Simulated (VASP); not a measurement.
# RhPb (P4/nmm) in VASP: single point with r2SCAN

Aim: the single point of RhPb with r2SCAN.

Everything below comes from runs of VASP 6.6.1. Logs are shortened: lines on timing, memory, paths and dates and some standing lists are left out, and cuts for length are marked.

### 1 The cell of the first run

The structure is tetragonal, space group P4/nmm (No. 129). The conventional cell has a = 4.223 Å, b = 4.223 Å, c = 5.302 Å, α = 90.00°, β = 90.00°, γ = 90.00°. Pb (site symmetry 4mm) has 4 Rh at 2.47 Å within 3.3 Å. Rh (site symmetry -4m2) has 4 Pb at 2.47 Å and 4 Rh at 2.99 Å within 3.3 Å.

### 2 Single point, r2SCAN

Input file POSCAR:

```
RhPb
1.0
    4.2229200600      0.0000000000      0.0000000000
    0.0000000000      4.2229200600      0.0000000000
    0.0000000000      0.0000000000      5.3024635600
Pb Rh
2 2
Direct
    0.0000000000      0.5000000000      0.2400000000
    0.5000000000      0.0000000000      0.7600000000
    0.0000000000      0.0000000000      0.0000000000
    0.5000000000      0.5000000000      0.0000000000
```

Input file INCAR.step1:

```
PREC     = Accurate       # precision mode
ENCUT    = 520            # plane-wave cutoff, eV
ISMEAR   = 1              # smearing method
SIGMA    = 0.1438         # smearing width, eV
LREAL    = F              # projectors in reciprocal space
LASPH    = T              # aspherical terms in the spheres
NELM     = 100            # most SCF steps
NBANDS   = 37             # bands
GGA      = PE             # functional
ALGO     = Normal         # electronic algorithm
EDIFF    = 1E-4           # SCF threshold, eV
LWAVE    = T              # write WAVECAR
LCHARG   = F              # write CHGCAR
```

Input file INCAR.step2:

```
PREC     = Accurate       # precision mode
ENCUT    = 520            # plane-wave cutoff, eV
EDIFF    = 1E-6           # SCF threshold, eV
ISMEAR   = 1              # smearing method
SIGMA    = 0.1438         # smearing width, eV
LREAL    = F              # projectors in reciprocal space
LASPH    = T              # aspherical terms in the spheres
NELM     = 100            # most SCF steps
ALGO     = Normal         # electronic algorithm
ISIF     = 2              # what is computed and relaxed
LWAVE    = F              # write WAVECAR
LCHARG   = F              # write CHGCAR
METAGGA  = R2SCAN         # meta-GGA
LMIXTAU  = T            
NBANDS   = 37             # bands
ISTART   = 1
```

Input file KPOINTS:

```
regular mesh
0
Gamma
  8 8 7
```

Potentials or basis: VASP PAW PBE potentials, release 64 (Pb_d, Rh_pv).

Launch:

```sh
> cat potpaw_PBE.64/Pb_d/POTCAR potpaw_PBE.64/Rh_pv/POTCAR > POTCAR
> cp INCAR.step1 INCAR
> mpirun -np 1 vasp_std > vasp.out
> cp INCAR.step2 INCAR
> mpirun -np 1 vasp_std > vasp.out
```

OUTCAR:

```text
PREC = Accurate
   ENCUT = 520
   EDIFF = 1E-6
   ISMEAR = 1
   LREAL = F
   LASPH = T
   NELM = 100
   ISIF = 2
   METAGGA = R2SCAN
   ISTART = 1

 ion  position               nearest neighbor table
   1  0.000  0.500  0.240-   3 2.47   4 2.47   3 2.47   4 2.47   2 3.92   2 3.92   2 3.92   2 3.92
                             2 4.06   2 4.06   2 4.06   2 4.06
   2  0.500  0.000  0.760-   3 2.47   4 2.47   4 2.47   3 2.47   1 3.92   1 3.92   1 3.92   1 3.92
                             1 4.06   1 4.06   1 4.06   1 4.06
   3  0.000  0.000  0.000-   1 2.47   2 2.47   1 2.47   2 2.47   4 2.99   4 2.99   4 2.99   4 2.99

   4  0.500  0.500  0.000-   1 2.47   2 2.47   2 2.47   1 2.47   3 2.99   3 2.99   3 2.99   3 2.99

  LATTYP: Found a simple tetragonal cell.
 ALAT       =     4.2229200600
 C/A-ratio  =     1.2556391039

  Lattice vectors:

 A1 = (   4.2229200600,   0.0000000000,   0.0000000000)
 A2 = (   0.0000000000,   4.2229200600,   0.0000000000)
 A3 = (   0.0000000000,   0.0000000000,   5.3024635600)

Analysis of symmetry for initial positions (statically):
=====================================================================
 Subroutine PRICEL returns:
 Original cell was already a primitive cell.

 Routine SETGRP: Setting up the symmetry group for a
 simple tetragonal supercell.

 Subroutine GETGRP returns: Found 16 space group operations
 (whereof  8 operations were pure point group operations)
 out of a pool of 16 trial point group operations.

The static configuration has the point symmetry D_2d.
 The point group associated with its full space group is D_4h.

Analysis of symmetry for dynamics (positions and initial velocities):
=====================================================================
 Subroutine PRICEL returns:
 Original cell was already a primitive cell.

 Routine SETGRP: Setting up the symmetry group for a
 simple tetragonal supercell.

 Subroutine GETGRP returns: Found 16 space group operations
 (whereof  8 operations were pure point group operations)
 out of a pool of 16 trial point group operations.

The dynamic configuration has the point symmetry D_2d.
 The point group associated with its full space group is D_4h.

 Subroutine INISYM returns: Found 16 space group operations
 (whereof  8 operations are pure point group operations),
 and found     1 'primitive' translations

----------------------------------------------------------------------------------------

                                     Primitive cell

  volume of cell :      94.5591

  direct lattice vectors                    reciprocal lattice vectors
     4.222920060  0.000000000  0.000000000     0.236802967  0.000000000  0.000000000
     0.000000000  4.222920060  0.000000000     0.000000000  0.236802967  0.000000000
     0.000000000  0.000000000  5.302463560     0.000000000  0.000000000  0.188591584

  length of vectors
     4.222920060  4.222920060  5.302463560     0.236802967  0.236802967  0.188591584

  position of ions in fractional coordinates (direct lattice)
     0.000000000  0.500000000  0.240000000
     0.500000000  0.000000000  0.760000000
     0.000000000  0.000000000  0.000000000
     0.500000000  0.500000000  0.000000000

  ion indices of the primitive-cell ions
   primitive index   ion index
                 1           1
                 2           2
                 3           3
                 4           4

----------------------------------------------------------------------------------------

 KPOINTS: regular mesh

Automatic generation of k-mesh.
 Grid dimensions read from file:
 generate k-points for:    8    8    7

 Generating k-lattice:

  Cartesian coordinates                     Fractional coordinates (reciprocal lattice)
     0.029600371  0.000000000  0.000000000     0.125000000  0.000000000  0.000000000
     0.000000000  0.029600371  0.000000000     0.000000000  0.125000000  0.000000000
     0.000000000  0.000000000  0.026941655     0.000000000  0.000000000  0.142857143

  Length of vectors
     0.029600371  0.029600371  0.026941655

  Shift w.r.t. Gamma in fractional coordinates (k-lattice)
     0.000000000  0.000000000  0.000000000

 Subroutine IBZKPT returns following result:
 ===========================================

 Found     60 irreducible k-points:

 Following reciprocal coordinates:
            Coordinates               Weight
  0.000000  0.000000  0.000000      1.000000
  0.125000  0.000000  0.000000      4.000000
  0.250000  0.000000  0.000000      4.000000
  0.375000  0.000000  0.000000      4.000000
  0.500000  0.000000  0.000000      2.000000
  0.125000  0.125000  0.000000      4.000000
[... 16 lines left out ...]
  0.375000  0.125000  0.142857     16.000000
  0.500000  0.125000  0.142857      8.000000
 [... further k-points ...]
   k-points           NKPTS =     60   k-points in BZ     NKDIM =     60   number of bands    NBANDS=     37
   number of dos      NEDOS =    301   number of ions     NIONS =      4
   total plane-waves  NPLWV =  40960
   dimension x,y,z NGX =    32 NGY =   32 NGZ =   40
   dimension x,y,z NGXF=    64 NGYF=   64 NGZF=   80
   ions per type =               2   2
   NGX,Y,Z   is equivalent  to a cutoff of  12.60, 12.60, 12.54 a.u.
   NGXF,Y,Z  is equivalent  to a cutoff of  25.20, 25.20, 25.08 a.u.
 SYSTEM =  unknown system
   PREC   = accura    normal or accurate (medium, high low for compatibility)
   ISTART =      1    job   : 0-new  1-cont  2-samecut
   ICHARG =      0    charge: 1-file 2-atom 10-const
   ISPIN  =      1    spin polarized calculation?
   LNONCOLLINEAR =      F non collinear calculations
   LSORBIT =      F    spin-orbit coupling
   LASPH  =      T    aspherical Exc in radial PAW
   ENCUT  =  520.0 eV  38.22 Ry    6.18 a.u.   7.85  7.85  9.86*2*pi/ulx,y,z
   NELM   =    100;   NELMIN=  2; NELMDL=  0     # of ELM steps
   EDIFF  = 0.1E-05   stopping-criterion for ELM
   LREAL  =      F    real-space projection
   EDIFFG = 0.1E-04   stopping-criterion for IOM
   NSW    =      0    number of steps for IOM
   IBRION =     -1    ionic relax: 0-MD 1-quasi-New 2-CG
   NFREE  =      0    steps in history (QN), initial steepest desc. (CG)
   ISIF   =      2    stress and relaxation
   ISYM   =      2    0-nonsym 1-usesym 2-fastsym
   POTIM  = 0.5000    time-step for ionic-motion
   TEBEG  =    0.0;   TEEND  =   0.0 temperature during run
   PSTRESS=    0.0 pullay stress
   NELECT =      58.0000    total number of electrons
   NUPDOWN=      -1.0000    fix difference up-down
   EMIN   =  10.00;   EMAX   =-10.00  energy-range for DOS
   EFERMI =   0.00;   METHOD = LEGACY
   ISMEAR =     1;   SIGMA  =   0.14  broadening in eV -4-tet -1-fermi 0-gaus
   EFERMI_NEDOS =   21; number of points for ismear=-14 and -15
   IALGO  =     38    algorithm
   IMIX   =      4    mixing-type and parameters
     AMIX     =   0.40;   BMIX     =  1.00
     AMIX_MAG =   1.60;   BMIX_MAG =  1.00
  volume/ion in A,a.u.               =      23.64       159.53
  Fermi-wavevector in a.u.,A,eV,Ry     =   1.390965  2.628544 26.324348  1.934785
  Thomas-Fermi vector in A             =   2.514850
   LORBIT       =      0    0 simple, 1 ext, 2 COOP (PROOUT), +10 PAW based schemes
   METAGGA = R2SCAN    functional components
   LHFCALC =     F    Hartree Fock is set to
   AEXX    =    0.0000 exact exchange contribution
   IVDW    =     0    specifies the selected vdW correction
   LEPSILON=     F    determine dielectric tensor
   LRPA    =     F    only Hartree local field effects (RPA)
 non-spin polarized calculation
 Methfessel and Paxton  Order N= 1 SIGMA  =   0.14
  energy-cutoff  :      520.00
  volume of cell :       94.56
 maximum number of plane-waves:      2570
 NGX is ok and might be reduce to    32
   NGX = 15   NGY = 15   NGZ = 19

 number of electron      57.9999971 magnetization

 Free energy of the ion-electron system (eV)
  ---------------------------------------------------
  ext. energy  EPLUGINS =         0.00000000
  ---------------------------------------------------
  free energy    TOTEN  =      -158.11626883 eV

  energy without entropy =     -158.11297727  energy(sigma->0) =     -158.11517165

 E-fermi :   7.1290     XC(G=0): -11.4202

 val. band max:        7.1286745098   @ k =   0.5000   0.2500   0.1429
 cond. band min:       7.1512369289   @ k =   0.1250   0.1250   0.0000
 fundamental gap:      0.0225624191
 Fermi energy:         7.1289662510

 k-point     1 :       0.0000    0.0000    0.0000
  band No.  band energies     occupation
      1     -40.3408      2.00000
      2     -40.3408      2.00000
      3     -40.1938      2.00000
      4     -40.1938      2.00000
      5     -40.1068      2.00000
      6     -40.0773      2.00000
[... 29 lines left out ...]
     36      14.2512      0.00000
     37      15.6340      0.00000

 k-point     2 :       0.1250    0.0000    0.0000
  band No.  band energies     occupation
      1     -40.3357      2.00000
      2     -40.3353      2.00000
      3     -40.1999      2.00000
      4     -40.1995      2.00000
      5     -40.1053      2.00000
      6     -40.0781      2.00000
[... 29 lines left out ...]
     36      14.4930      0.00000
     37      14.9357      0.00000

 k-point     3 :       0.2500    0.0000    0.0000
  band No.  band energies     occupation
      1     -40.3210      2.00000
      2     -40.3195      2.00000
      3     -40.2171      2.00000
      4     -40.2156      2.00000
      5     -40.1014      2.00000
      6     -40.0805      2.00000
[... 29 lines left out ...]
     36      15.0971      0.00000
     37      16.0216      0.00000

 k-point     4 :       0.3750    0.0000    0.0000
  band No.  band energies     occupation
      1     -40.2983      2.00000
      2     -40.2958      2.00000
      3     -40.2421      2.00000
      4     -40.2395      2.00000
      5     -40.0958      2.00000
      6     -40.0845      2.00000
[... 29 lines left out ...]
     36      14.9577      0.00000
     37      16.2622      0.00000
[... 683 lines left out ...]
      1     -40.3402      2.00000
      2     -40.2927      2.00000
      3     -40.2445      2.00000
      4     -40.1964      2.00000
      5     -40.1002      2.00000
      6     -40.0810      2.00000
[... 29 lines left out ...]
     36      14.9998      0.00000
     37      16.6271      0.00000

 k-point    23 :       0.3750    0.1250    0.1429
  band No.  band energies     occupation
      1     -40.3262      2.00000
      2     -40.2745      2.00000
      3     -40.2640      2.00000
      4     -40.2118      2.00000
      5     -40.0950      2.00000
      6     -40.0846      2.00000
[... 29 lines left out ...]
     36      15.2365      0.00000
     37      16.3940      0.00000

 k-point    24 :       0.5000    0.1250    0.1429
  band No.  band energies     occupation
      1     -40.3032      2.00000
      2     -40.3032      2.00000
      3     -40.2356      2.00000
      4     -40.2356      2.00000
      5     -40.0895      2.00000
      6     -40.0895      2.00000
[... 29 lines left out ...]
     36      15.5837      0.00000
     37      15.7541      0.00000

 [... further k-points ...]

------------------------ aborting loop because EDIFF is reached ----------------------------------------

  FORCE on cell =-STRESS in cart. coord.  units (eV):
  Direction    XX          YY          ZZ          XY          YZ          ZX
  --------------------------------------------------------------------------------------
  -------------------------------------------------------------------------------------
  Total       14.4610406     14.4610406     10.9488771      0.0000000      0.0000000      0.0000000
  in kB      245.0229228    245.0229228    185.5140255      0.0000000      0.0000000      0.0000000
  external PRESSURE =     225.1866237 kB  Pullay stress =       0.0000000 kB

 VOLUME and BASIS-vectors are now :
 -----------------------------------------------------------------------------
  energy-cutoff  :      520.00
  volume of cell :       94.56
      direct lattice vectors                 reciprocal lattice vectors
     4.222920060  0.000000000  0.000000000     0.236802967  0.000000000  0.000000000
     0.000000000  4.222920060  0.000000000     0.000000000  0.236802967  0.000000000
     0.000000000  0.000000000  5.302463560     0.000000000  0.000000000  0.188591584

 POSITION                                       TOTAL-FORCE (eV/Angst)
 -----------------------------------------------------------------------------------
      0.00000      2.11146      1.27259        -0.000000      0.000000      4.499891
      2.11146      0.00000      4.02987         0.000000      0.000000     -4.499891
      0.00000      0.00000      0.00000        -0.000000      0.000000      0.000000
      2.11146      2.11146      0.00000         0.000000     -0.000000      0.000000
 -----------------------------------------------------------------------------------
    total drift:                                0.000000     -0.000000     -0.000000

  FREE ENERGIE OF THE ION-ELECTRON SYSTEM (eV)
  ---------------------------------------------------
  free  energy   TOTEN  =      -158.1162688339 eV

  energy  without entropy=     -158.1129772747  energy(sigma->0) =     -158.11517165
```

Run time: 3.4 min. Hardware: 1 thread of Intel Xeon 6975P-C (Granite Rapids), shared host; peak memory 0.32 GiB.

Results:

```
Free energy            : -158.1163 eV
Pressure               : 22.5 GPa
Largest force          : 4.500 eV/Å
Band gap on the k mesh : zero (band 29 reaches 8.36 eV, above the bottom of band 30 at 6.30 eV)
```

Forces in eV/Å, atoms in the order of the input:
```
Pb   0.000  0.000  4.500
Pb   0.000  0.000 -4.500
Rh   0.000  0.000  0.000
Rh   0.000  0.000  0.000
```

Caveat: the PAW data sets were made with another functional, which shifts forces and pressure a little; spin-orbit coupling is left out, which moves the levels of the heavy elements.
